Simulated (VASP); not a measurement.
Given:

```
IrO2
1.0
    4.50531     0.00000     0.00000
    0.00000     4.50531     0.00000
    0.00000     0.00000     3.17671
Ir O
2 4
Cartesian
  2.30375   2.26791   1.64199
 -0.06827  -0.03880  -0.09964
  3.02611   3.18089   0.00027
  1.38264   1.35907   0.07029
  3.69449   0.79129   1.51958
  0.92456   3.70291   1.63258
```

Calculation: PBE GGA, VASP's PBE PAW potentials (set 64) (plane waves; VASP). Settings: 400 eV cut-off, 5×5×7 Γ-centred mesh, Fermi-Dirac smearing of 0.10 eV, potentials Ir O.

At this cut-off the stress carries a Pulay error, which pulls relaxed volumes low.

### Question
What does the run give for the energy per atom (σ→0), pressure?

### Answer

```
Quantity                       Result
---------------------  --------------
energy per atom (σ→0)  -6.936 eV/atom
pressure                    33.1 kbar
```

Total energies compare only between runs with the same potentials, cut-off and functional.

The structure comes from a computed database's IrO2 entry; how it stands against other phases isn't given here. The cell was not relaxed at this level.
